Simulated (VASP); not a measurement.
All values below come from PBE GGA, VASP's PBE PAW potentials (set 64) (plane waves; VASP 6.6.1).

Input for VASP

### INCAR
```
SYSTEM=SnS2
PREC=Accurate; ENCUT=500; LREAL=.False.
LASPH=.True.
EDIFF=1E-6; NELM=100; ALGO=Normal
LMAXMIX=4
ISMEAR=0; SIGMA=0.05
GGA=PE
IBRION=2; NSW=40; ISIF=3
EDIFFG=-0.02; PSTRESS=200
LWAVE=.False.; LCHARG=.False.
```

### POSCAR
```
SnS2
1.0
  1.7594644790  -3.0474859352   0.0000000000
  1.7594644790   3.0474859352   0.0000000000
  0.0000000000   0.0000000000   5.0170944621
Sn S
1 2
Direct
  0.0000000000   0.0000000000   0.0000000000
  0.3333330000   0.6666670000   0.2919297143
  0.6666670000   0.3333330000   0.7080702857
```

### KPOINTS
```
Automatic
0
gamma
7 7 5
```

POTCAR, in this order: Sn_d S (PBE.64 set). Program: vasp_std.

The resulting files:

File OUTCAR:
```
 ion  position               nearest neighbor table
   1  0.000  0.000  0.000-   2 2.50   3 2.50   3 2.50   2 2.50   3 2.50   2 2.50
   2  0.333  0.667  0.292-   1 2.50   1 2.50   1 2.50
   3  0.667  0.333  0.708-   1 2.50   1 2.50   1 2.50
  LATTYP: Found a hexagonal cell.
 ALAT       =     3.5189324771
 C/A-ratio  =     1.4257433170
 Subroutine PRICEL returns:
 Original cell was already a primitive cell.
 Subroutine GETGRP returns: Found 12 space group operations
The static configuration has the point symmetry D_3d.
The dynamic configuration has the point symmetry D_3d.
 Subroutine INISYM returns: Found 12 space group operations
 Subroutine IBZKPT returns following result:
 Found     32 irreducible k-points:

 Following reciprocal coordinates:
            Coordinates               Weight
  0.000000  0.000000  0.000000      1.000000
  0.142857  0.000000  0.000000      6.000000
  0.285714  0.000000  0.000000      6.000000
  0.428571  0.000000  0.000000      6.000000
  0.142857  0.142857  0.000000      6.000000
  0.285714  0.142857  0.000000     12.000000
  0.428571  0.142857  0.000000      6.000000
  0.285714  0.285714  0.000000      6.000000
  0.000000  0.000000  0.200000      2.000000
  0.142857  0.000000  0.200000      6.000000
  0.000000  0.142857  0.200000      6.000000
  0.285714  0.000000  0.200000      6.000000
  0.000000  0.285714  0.200000      6.000000
  0.428571  0.000000  0.200000      6.000000
  0.000000  0.428571  0.200000      6.000000
  0.142857  0.142857  0.200000     12.000000
  0.285714  0.142857  0.200000     12.000000
 -0.142857  0.428571  0.200000     12.000000
  0.428571  0.142857  0.200000     12.000000
  0.285714  0.285714  0.200000     12.000000
  0.000000  0.000000  0.400000      2.000000
  0.142857  0.000000  0.400000      6.000000
  0.000000  0.142857  0.400000      6.000000
  0.285714  0.000000  0.400000      6.000000
  0.000000  0.285714  0.400000      6.000000
  0.428571  0.000000  0.400000      6.000000
  0.000000  0.428571  0.400000      6.000000
  0.142857  0.142857  0.400000     12.000000
  0.285714  0.142857  0.400000     12.000000
 -0.142857  0.428571  0.400000     12.000000
  0.428571  0.142857  0.400000     12.000000
  0.285714  0.285714  0.400000     12.000000
   k-points           NKPTS =     32   k-points in BZ     NKDIM =     32   number of bands    NBANDS=     17
   number of dos      NEDOS =    301   number of ions     NIONS =      3
   total plane-waves  NPLWV =  31360
   dimension x,y,z NGX =    28 NGY =   28 NGZ =   40
   dimension x,y,z NGXF=    56 NGYF=   56 NGZF=   80
   ions per type =               1   2
   PREC   = accura    normal or accurate (medium, high low for compatibility)
   ISTART =      0    job   : 0-new  1-cont  2-samecut
   ICHARG =      2    charge: 1-file 2-atom 10-const
   ISPIN  =      1    spin polarized calculation?
   LNONCOLLINEAR =      F non collinear calculations
   LSORBIT =      F    spin-orbit coupling
   INIWAV =      1    electr: 0-lowe 1-rand  2-diag
   ENCUT  =  500.0 eV  36.75 Ry    6.06 a.u.   6.42  6.42  9.15*2*pi/ulx,y,z
   NELM   =    100;   NELMIN=  2; NELMDL= -5     # of ELM steps
   EDIFF  = 0.1E-05   stopping-criterion for ELM
   LREAL  =      F    real-space projection
   NLSPLINE    = F    spline interpolate recip. space projectors
   LMAXMIX     =    4 max onsite mixed and CHGCAR
   VOSKOWN=      0    Vosko Wilk Nusair interpolation
   EDIFFG = -.2E-01   stopping-criterion for IOM
   NSW    =     40    number of steps for IOM
   NBLOCK =      1;   KBLOCK =     40    inner block; outer block
   IBRION =      2    ionic relax: 0-MD 1-quasi-New 2-CG
   NFREE  =      1    steps in history (QN), initial steepest desc. (CG)
...
```

### OSZICAR
```
       N       E                     dE             d eps       ncg     rms          rms(c)
DAV:   1     0.203009013726E+03    0.20301E+03   -0.12664E+04  1098   0.196E+03
DAV:   2     0.888799995568E+01   -0.19412E+03   -0.19022E+03  1180   0.435E+02
DAV:   3    -0.121691441982E+02   -0.21057E+02   -0.20316E+02  1369   0.123E+02
DAV:   4    -0.128219839526E+02   -0.65284E+00   -0.65182E+00  1404   0.223E+01
DAV:   5    -0.128361143714E+02   -0.14130E-01   -0.14128E-01  1613   0.332E+00    0.119E+01
DAV:   6    -0.123993605540E+02    0.43675E+00   -0.10133E+00  1625   0.121E+01    0.812E+00
DAV:   7    -0.123667491645E+02    0.32611E-01   -0.37318E-01  1473   0.449E+00    0.195E+00
DAV:   8    -0.123636476705E+02    0.31015E-02   -0.38120E-02  1394   0.224E+00    0.734E-01
DAV:   9    -0.123637867958E+02   -0.13913E-03   -0.30616E-03  1270   0.404E-01    0.171E-01
DAV:  10    -0.123637775410E+02    0.92549E-05   -0.37155E-04  1563   0.194E-01    0.787E-02
DAV:  11    -0.123638031660E+02   -0.25625E-04   -0.31181E-05  1238   0.430E-02    0.342E-02
DAV:  12    -0.123638152593E+02   -0.12093E-04   -0.11893E-05  1284   0.254E-02    0.209E-02
DAV:  13    -0.123638154013E+02   -0.14200E-06   -0.79064E-07  1079   0.831E-03
   1 F= -.56476111E+01 E0= -.56476111E+01  d E =-.564761E+01
```

### OUTCAR
```
------------------------ aborting loop because EDIFF is reached ----------------------------------------
  FORCE on cell =-STRESS in cart. coord.  units (eV):
  Direction    XX          YY          ZZ          XY          YZ          ZX
  --------------------------------------------------------------------------------------
  Total        6.7420170      6.7420350      6.7061645      0.0000000      0.0000000      0.0000000
  in kB      200.7686694    200.7692048    199.7010261      0.0000000      0.0000000      0.0000000
  external PRESSURE =       0.4129668 kB  Pullay stress =     200.0000000 kB
  volume of cell :       53.80
      direct lattice vectors                 reciprocal lattice vectors
     1.759464479 -3.047485935  0.000000000     0.284177377 -0.164069666  0.000000000
     1.759464479  3.047485935  0.000000000     0.284177377  0.164069666  0.000000000
     0.000000000  0.000000000  5.017094462     0.000000000  0.000000000  0.199318551
  FREE ENERGIE OF THE ION-ELECTRON SYSTEM (eV)
  ---------------------------------------------------
  free  energy   TOTEN  =       -12.3638154013 eV

  energy  without entropy=      -12.3638154013  energy(sigma->0) =      -12.36381540
  enthalpy is  TOTEN    =        -5.6476110716 eV   P V=        6.7162043297

 reached required accuracy - stopping structural energy minimisation
```
(Selected blocks of OUTCAR.)

### OUTCAR
```
 val. band max:        8.6206759138   @ k =   0.1429   0.0000   0.0000

 cond. band min:       9.0311072764   @ k =   0.2857   0.2857   0.0000


 Fermi energy:         8.8245367532

 k-point     1 :       0.0000    0.0000    0.0000
  band No.  band energies     occupation
      1     -13.2530      2.00000
      2     -13.2530      2.00000
      3     -13.1934      2.00000
      4     -13.1499      2.00000
      5     -13.1499      2.00000
      6      -7.2638      2.00000
      7      -4.0202      2.00000
      8       0.7476      2.00000
      9       6.9106      2.00000
     10       6.9106      2.00000
     11       7.1205      2.00000
     12       7.1206      2.00000
     13       8.5965      2.00000
     14      10.3366      0.00000
     15      11.4312      0.00000
     16      13.7288      0.00000
     17      13.7288      0.00000

 k-point     2 :       0.1429    0.0000    0.0000
  band No.  band energies     occupation
      1     -13.2723      2.00000
      2     -13.2361      2.00000
      3     -13.1804      2.00000
      4     -13.1615      2.00000
      5     -13.1485      2.00000
      6      -7.0008      2.00000
      7      -3.8491      2.00000
      8       0.9505      2.00000
      9       4.9906      2.00000
     10       6.0016      2.00000
     11       6.3161      2.00000
     12       7.6926      2.00000
     13       8.6207      2.00000
     14      11.3479      0.00000
     15      12.2617      0.00000
     16      13.2201      0.00000
     17      13.8761      0.00000

 k-point     3 :       0.2857    0.0000    0.0000
  band No.  band energies     occupation
      1     -13.3226      2.00000
      2     -13.2105      2.00000
      3     -13.1908      2.00000
      4     -13.1406      2.00000
      5     -13.1325      2.00000
      6      -6.2434      2.00000
      7      -3.5354      2.00000
      8       1.2792      2.00000
      9       3.0845      2.00000
     10       4.7430      2.00000
     11       5.0925      2.00000
...
```

Without a dispersion term in the relaxation, distances and binding between the weakly bound layers, chains or molecules are unreliable, and so is what depends on them. Unless said otherwise, spin-orbit coupling is left out, though it shifts the bands of the heavy elements here.

The compound is SnS2 in the 1T layered structure. It was relaxed first under an external pressure of 20 GPa.
